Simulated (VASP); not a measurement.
# A VASP study of CmAs (PBEsol + U): structure first, properties next, part 4 of 5

What structure does CmAs take at this level, and what are its properties? The start is a cell from a database of measured crystal structures.

VASP 6.6.1, plane waves and PAW; the level of theory is named at each step.

Still holding for the runs below: The cell holds one magnetic atom, so no antiferromagnetic order fits into it. The k-mesh is coarse for a metal.

So far, moment of the cell, from the last line of the log (μB): step 2 (full relaxation (PBEsol + U)) 7.00. The relaxed cell has a = 5.896 Å (conventional setting).

**5. Density of states (PBEsol + U)**

Level of this step: PBEsol, DFT+U (Cm f 7 eV), spin-polarised from a ferromagnetic start; plane waves and PAW (Cm, As) (VASP).

A density of states needs more k-points than a total energy; ISMEAR = -5 takes tetrahedra, and LORBIT projects the states on the PAW spheres. The mesh is finer than in the run before.

File INCAR:

```
SYSTEM = CmAs
PREC = Accurate
ENCUT = 400
EDIFF = 1E-06
NELM = 100
ISMEAR = -5
SIGMA = 0.05
LREAL = .FALSE.
ALGO = Normal
GGA = PS
ISPIN = 2
MAGMOM = 6.945 -0.107
LDAU = .TRUE.
LDAUTYPE = 2
LDAUL = 3 -1
LDAUU = 7 0
LDAUJ = 0 0
LDAUPRINT = 1
LASPH = .TRUE.
LMAXMIX = 6
LORBIT = 11
LWAVE = .FALSE.
LCHARG = .FALSE.
NEDOS = 2001
```

File POSCAR:

```
CmAs
1.0
    0.0000000000      2.9477625755      2.9477625755
    2.9477625755      0.0000000000      2.9477625755
    2.9477625755      2.9477625755      0.0000000000
Cm As
1 1
Direct
    0.5000000000      0.5000000000      0.5000000000
    0.0000000000      0.0000000000      0.0000000000
```

File KPOINTS:

```
Automatic mesh
0
Gamma
8 8 8
0 0 0
```

The projector-augmented-wave data sets are Cm and As (PBE family, release 64).

Launch:

```bash
$ mpirun -np 1 vasp_std
```

The program printed:

```text
[... set-up lines as in an earlier step ...]
 entering main loop
       N       E                     dE             d eps       ncg     rms          rms(c)
DAV:   1     0.150041216797E+03    0.15004E+03   -0.93443E+03  2088   0.130E+03
DAV:   2     0.212653899708E+01   -0.14791E+03   -0.14030E+03  2656   0.256E+02
DAV:   3    -0.186089440551E+02   -0.20735E+02   -0.20071E+02  2284   0.987E+01
DAV:   4    -0.202009460192E+02   -0.15920E+01   -0.15887E+01  3644   0.230E+01
DAV:   5    -0.202186410472E+02   -0.17695E-01   -0.17761E-01  2556   0.240E+00    0.339E+01
DAV:   6    -0.242785328123E+02   -0.40599E+01   -0.17020E+01  2828   0.511E+01    0.281E+01
DAV:   7    -0.252489784033E+02   -0.97045E+00   -0.15700E+00  3052   0.947E+00    0.132E+01
DAV:   8    -0.243786568867E+02    0.87032E+00   -0.11208E+00  2878   0.123E+01    0.111E+01
DAV:   9    -0.251021573287E+02   -0.72350E+00   -0.16925E-01  3044   0.332E+00    0.653E+00
DAV:  10    -0.252227726105E+02   -0.12062E+00   -0.38347E-02  3410   0.180E+00    0.226E+00
DAV:  11    -0.252102317702E+02    0.12541E-01   -0.23688E-02  3102   0.126E+00    0.893E-01
DAV:  12    -0.252194898744E+02   -0.92581E-02   -0.31162E-03  2970   0.825E-01    0.219E-01
DAV:  13    -0.252196118362E+02   -0.12196E-03   -0.72759E-04  2600   0.200E-01    0.196E-01
DAV:  14    -0.252196140699E+02   -0.22337E-05   -0.12481E-04  3354   0.995E-02    0.260E-02
DAV:  15    -0.252196186979E+02   -0.46280E-05   -0.12229E-05  3238   0.231E-02    0.318E-02
DAV:  16    -0.252196219177E+02   -0.32198E-05   -0.15169E-06  2156   0.995E-03    0.122E-02
DAV:  17    -0.252196233744E+02   -0.14566E-05   -0.40124E-07  1234   0.493E-03    0.104E-02
DAV:  18    -0.252196218438E+02    0.15306E-05   -0.22325E-07  1148   0.522E-03    0.300E-03
DAV:  19    -0.252196212810E+02    0.56281E-06   -0.92836E-08  1118   0.197E-03
   1 F= -.25219621E+02 E0= -.25219621E+02  d E =0.000000E+00  mag=     6.9975
 -----------------------------------------------------------------------------
|                                                                             |
|           W    W    AA    RRRRR   N    N  II  N    N   GGGG   !!!           |
|           W    W   A  A   R    R  NN   N  II  NN   N  G    G  !!!           |
|           W    W  A    A  R    R  N N  N  II  N N  N  G       !!!           |
|           W WW W  AAAAAA  RRRRR   N  N N  II  N  N N  G  GGG   !            |
|           WW  WW  A    A  R   R   N   NN  II  N   NN  G    G                |
|           W    W  A    A  R    R  N    N  II  N    N   GGGG   !!!           |
|                                                                             |
|     Tetrahedron method does not include variations of the Fermi             |
|     occupations, so forces and stress will be inaccurate. We suggest        |
|     using a different smearing scheme ISMEAR = 1 or 2 for metals in         |
|     relaxations.                                                            |
|                                                                             |
 -----------------------------------------------------------------------------
```

Run time: 71 s. Hardware: 1 MPI rank of Intel Xeon Platinum 8375C at 2.90GHz (Ice Lake), shared host; peak memory 0.21 GiB.

OUTCAR, selected parts (step 5):

```text
   k-points           NKPTS =     29   k-points in BZ     NKDIM =     29   number of bands    NBANDS=     18

   NELECT =      23.0000    total number of electrons

atom =   1  type =  1  l = 3

 onsite density matrix

spin component  1

  0.9954  0.0000  0.0006 -0.0000  0.0000  0.0000  0.0000
  0.0000  0.9943  0.0000 -0.0000  0.0000 -0.0000 -0.0000
  0.0006  0.0000  0.9951 -0.0000  0.0000  0.0000 -0.0000
 -0.0000 -0.0000 -0.0000  0.9958  0.0000  0.0000  0.0000
  0.0000  0.0000  0.0000  0.0000  0.9951  0.0000 -0.0006
  0.0000 -0.0000  0.0000  0.0000  0.0000  0.9946  0.0000
  0.0000 -0.0000 -0.0000  0.0000 -0.0006  0.0000  0.9954

spin component  2

  0.0088 -0.0000  0.0036  0.0000  0.0000 -0.0000  0.0000
 -0.0000  0.0005  0.0000  0.0000 -0.0000 -0.0000  0.0000
  0.0036  0.0000  0.0069  0.0000 -0.0000 -0.0000  0.0000
  0.0000  0.0000  0.0000  0.0116 -0.0000  0.0000 -0.0000
  0.0000 -0.0000 -0.0000 -0.0000  0.0069 -0.0000 -0.0036
 -0.0000 -0.0000 -0.0000  0.0000 -0.0000  0.0041  0.0000
  0.0000  0.0000  0.0000 -0.0000 -0.0036  0.0000  0.0088

 occupancies and eigenvectors

  o =  0.0005  v =  0.0000  0.0000  0.0000  0.0000  0.0000  0.0000  0.0000 -0.0000  1.0000  0.0000 -0.0000 -0.0000  0.0000 -0.0000      0.0000  0.0000  0.0000  0.0000  0.0000  0.0000  0.0000  0.0000  0.0000  0.0000  0.0000  0.0000  0.0000  0.0000
  o =  0.0041  v =  0.0000  0.0000  0.0000  0.0000  0.0000  0.0000  0.0000  0.0013  0.0000 -0.0017  0.0000 -0.0013 -1.0000 -0.0010      0.0000  0.0000  0.0000  0.0000  0.0000  0.0000  0.0000  0.0000  0.0000  0.0000  0.0000  0.0000  0.0000  0.0000
  o =  0.0041  v =  0.0000  0.0000  0.0000  0.0000  0.0000  0.0000  0.0000 -0.0010  0.0000  0.0012  0.0000  0.7906 -0.0016  0.6124      0.0000  0.0000  0.0000  0.0000  0.0000  0.0000  0.0000  0.0000  0.0000  0.0000  0.0000  0.0000  0.0000  0.0000
  o =  0.0041  v =  0.0000  0.0000  0.0000  0.0000  0.0000  0.0000  0.0000 -0.6124 -0.0000  0.7906  0.0000 -0.0012 -0.0021 -0.0010      0.0000  0.0000  0.0000  0.0000  0.0000  0.0000  0.0000  0.0000  0.0000  0.0000  0.0000  0.0000  0.0000  0.0000
  o =  0.0116  v =  0.0000  0.0000  0.0000  0.0000  0.0000  0.0000  0.0000  0.0000 -0.0000  0.0000 -1.0000  0.0060 -0.0000 -0.0077      0.0000  0.0000  0.0000  0.0000  0.0000  0.0000  0.0000  0.0000  0.0000  0.0000  0.0000  0.0000  0.0000  0.0000
  o =  0.0116  v =  0.0000  0.0000  0.0000  0.0000  0.0000  0.0000  0.0000 -0.0000 -0.0000  0.0000 -0.0098 -0.6123 -0.0000  0.7905      0.0000  0.0000  0.0000  0.0000  0.0000  0.0000  0.0000  0.0000  0.0000  0.0000  0.0000  0.0000  0.0000  0.0000
  o =  0.0116  v =  0.0000  0.0000  0.0000  0.0000  0.0000  0.0000  0.0000  0.7906  0.0000  0.6124  0.0000  0.0000 -0.0000  0.0000      0.0000  0.0000  0.0000  0.0000  0.0000  0.0000  0.0000  0.0000  0.0000  0.0000  0.0000  0.0000  0.0000  0.0000
  o =  0.9943  v =  0.0000  1.0000 -0.0000  0.0000  0.0000  0.0000  0.0000  0.0000  0.0000  0.0000  0.0000  0.0000  0.0000  0.0000      0.0000  0.0000  0.0000  0.0000  0.0000  0.0000  0.0000  0.0000  0.0000  0.0000  0.0000  0.0000  0.0000  0.0000
  o =  0.9946  v = -0.0002  0.0000  0.0003  0.0000 -0.0149 -0.9998 -0.0115  0.0000  0.0000  0.0000  0.0000  0.0000  0.0000  0.0000      0.0000  0.0000  0.0000  0.0000  0.0000  0.0000  0.0000  0.0000  0.0000  0.0000  0.0000  0.0000  0.0000  0.0000
  o =  0.9946  v =  0.0008 -0.0000 -0.0010 -0.0000 -0.7904  0.0188 -0.6123  0.0000  0.0000  0.0000  0.0000  0.0000  0.0000  0.0000      0.0000  0.0000  0.0000  0.0000  0.0000  0.0000  0.0000  0.0000  0.0000  0.0000  0.0000  0.0000  0.0000  0.0000
  o =  0.9946  v = -0.6124  0.0000  0.7906 -0.0000 -0.0010  0.0004 -0.0008  0.0000  0.0000  0.0000  0.0000  0.0000  0.0000  0.0000      0.0000  0.0000  0.0000  0.0000  0.0000  0.0000  0.0000  0.0000  0.0000  0.0000  0.0000  0.0000  0.0000  0.0000
  o =  0.9958  v = -0.0018  0.0000 -0.0014 -0.9932  0.0714 -0.0000 -0.0922  0.0000  0.0000  0.0000  0.0000  0.0000  0.0000  0.0000      0.0000  0.0000  0.0000  0.0000  0.0000  0.0000  0.0000  0.0000  0.0000  0.0000  0.0000  0.0000  0.0000  0.0000
  o =  0.9958  v =  0.0002 -0.0000  0.0001 -0.1167 -0.6082 -0.0000  0.7852  0.0000  0.0000  0.0000  0.0000  0.0000  0.0000  0.0000      0.0000  0.0000  0.0000  0.0000  0.0000  0.0000  0.0000  0.0000  0.0000  0.0000  0.0000  0.0000  0.0000  0.0000
  o =  0.9958  v = -0.7906 -0.0000 -0.6124  0.0023 -0.0003 -0.0000  0.0004  0.0000  0.0000  0.0000  0.0000  0.0000  0.0000  0.0000      0.0000  0.0000  0.0000  0.0000  0.0000  0.0000  0.0000  0.0000  0.0000  0.0000  0.0000  0.0000  0.0000  0.0000

 E-fermi :   7.2911

 spin component 1
 k-point     1 :       0.0000    0.0000    0.0000
  band No.  band energies     occupation
    ...
      9       1.2102      1.00000
     10       1.3658      1.00000
     11       1.3658      1.00000
     12       1.3658      1.00000
     13       8.1362      0.54214
     14       8.1362     -0.55737
     15       8.1362     -0.55737
     16       8.3372      0.00000
     17       8.3372      0.00000
     18       8.3372      0.00000

 k-point     2 :       0.1250    0.0000    0.0000
  band No.  band energies     occupation
    ...
     11       1.3466      1.00000
     12       1.3667      1.00000
     13       6.4906      0.99671
     14       7.0656      0.94621
     15       7.0656      0.94640
     16       8.7101      0.00000
     17       8.7101      0.00000
     18       8.7639      0.00000

  Total        0.0100087      0.0100087      0.0100087      0.0000000      0.0000000     -0.0000000
  in kB        0.3130260      0.3130260      0.3130260      0.0000000      0.0000000     -0.0000000
  external PRESSURE =       0.3130260 kB  Pullay stress =       0.0000000 kB

  FREE ENERGIE OF THE ION-ELECTRON SYSTEM (eV)
  ---------------------------------------------------
  free  energy   TOTEN  =       -25.2196212810 eV

  energy  without entropy=      -25.2196212810  energy(sigma->0) =      -25.21962128

 magnetization (x)
# of ion       s       p       d       f       tot
--------------------------------------------------
    1        0.018  -0.104   0.129   6.902   6.945
    2       -0.013  -0.103   0.005   0.000  -0.111
--------------------------------------------------
tot          0.005  -0.207   0.134   6.902   6.834

[... 7 parts as in an earlier step ...]

[... 15 further parts left out ...]
```

With tetrahedra the forces and stress of a metal are not exact derivatives of the energy.

Numbers from this step:

- SCF cycles: 19
- irreducible k-points: 29
- Fermi energy: 7.291 eV
- pressure: 0.03130 GPa
- moment of the cell, from the last line of the log: 6.997 μB
- DOS at the Fermi level: 0.1371 states/eV/cell

The density of states has structure finer than the step of the table below, so its rows give means over 0.25 eV, whole bins alone (the curve runs from -5.52 to 1.04 eV). Peaks (eV: height): total up -3.195: 0.755, -2.082: 4.22, -1.891: 2.21; total down -1.795: 4.74; As p down -1.795: 1.40; Cm d down -1.795: 0.553; Cm f up -3.482: 0.0249, -3.195: 0.0253, -2.082: 0.0349, -1.827: 0.0405.

States under -5.5 eV and over 1.0 eV are left out, among them most of the Cm f (centred near -6.0 eV) states. Density of states against energy, zero at the Fermi level; means over each step; values in states/eV/cell:

| energy (eV) | total up | total down | As p down | Cm d down | Cm f up | Cm f down | As s down |
| --- | --- | --- | --- | --- | --- | --- | --- |
| -5.00 | 0 | 0 | 0 | 0 | 0 | 0 | 0 |
| -4.75 | 0.00469 | 0 | 0 | 0 | 8.2e-5 | 0 | 0 |
| -4.50 | 0.0762 | 0.00185 | 4.0e-4 | 7.1e-5 | 0.00208 | 0 | 5.8e-6 |
| -4.25 | 0.203 | 0.0798 | 0.0169 | 0.00429 | 0.00687 | 3.6e-5 | 5.4e-4 |
| -4.00 | 0.331 | 0.231 | 0.0503 | 0.0126 | 0.0123 | 7.5e-4 | 0.00212 |
| -3.75 | 0.551 | 0.377 | 0.0842 | 0.0214 | 0.0207 | 0.00160 | 0.00427 |
| -3.50 | 0.642 | 0.651 | 0.151 | 0.0388 | 0.0245 | 0.00359 | 0.00774 |
| -3.25 | 0.643 | 0.650 | 0.155 | 0.0397 | 0.0228 | 0.00452 | 0.00957 |
| -3.00 | 0.575 | 0.656 | 0.162 | 0.0411 | 0.0188 | 0.00517 | 0.00960 |
| -2.75 | 0.388 | 0.541 | 0.138 | 0.0328 | 0.0121 | 0.00488 | 0.00741 |
| -2.50 | 0.270 | 0.324 | 0.0846 | 0.0174 | 0.00757 | 0.00323 | 0.00484 |
| -2.25 | 0.697 | 0.229 | 0.0611 | 0.0106 | 0.00776 | 0.00241 | 0.00329 |
| -2.00 | 2.36 | 0.616 | 0.185 | 0.0811 | 0.0293 | 0.00328 | 0.00279 |
| -1.75 | 1.84 | 2.87 | 0.865 | 0.358 | 0.0377 | 0.0210 | 0.00463 |
| -1.50 | 1.22 | 1.92 | 0.592 | 0.238 | 0.0318 | 0.0268 | 0.00346 |
| -1.25 | 0.779 | 1.19 | 0.371 | 0.133 | 0.0245 | 0.0273 | 0.00233 |
| -1.00 | 0.560 | 0.798 | 0.259 | 0.0793 | 0.0204 | 0.0258 | 0.00124 |
| -0.75 | 0.411 | 0.564 | 0.191 | 0.0478 | 0.0172 | 0.0238 | 6.0e-4 |
| -0.50 | 0.268 | 0.231 | 0.0817 | 0.0192 | 0.0124 | 0.0130 | 2.1e-4 |
| -0.25 | 0.130 | 0.0714 | 0.0267 | 0.00494 | 0.00636 | 0.00548 | 4.9e-5 |
| 0.00 | 0.117 | 0.0263 | 0.00434 | 0.00528 | 0.00565 | 0.00115 | 2.2e-6 |
| 0.25 | 0.155 | 0.0542 | 0.00319 | 0.0147 | 0.00621 | 0.00174 | 9.6e-5 |
| 0.50 | 0.190 | 0.103 | 0.00677 | 0.0277 | 0.00625 | 0.00392 | 1.5e-4 |
| 0.75 | 0.243 | 0.154 | 0.0111 | 0.0409 | 0.00707 | 0.00759 | 2.9e-4 |

The finer mesh and the other smearing move the Fermi level by +0.13 eV from the 6×6×6 run, one measure of the sampling error in the zero of the bands above.

(Continued in part 5 of 5.)

[Lines on the potential files, build, host, timing and source positions are cut from VASP's logs without a mark.]

[Logs are printed without paths, hosts, clocks, repeated set-up lines and the standing remarks that a program may print on its own settings, such as how far it seeks lower states.]

[Hosts, paths, dates, database ids (printed as entryN), source tags and the programs' standing remarks are cut or masked in the printed files.]

[A measured line is paired with the nearest computed mode of its activity, which favours agreement.]

[In band tables of VASP the shares of atoms and orbitals are scaled to a sum of 1 inside the atoms' spheres.]
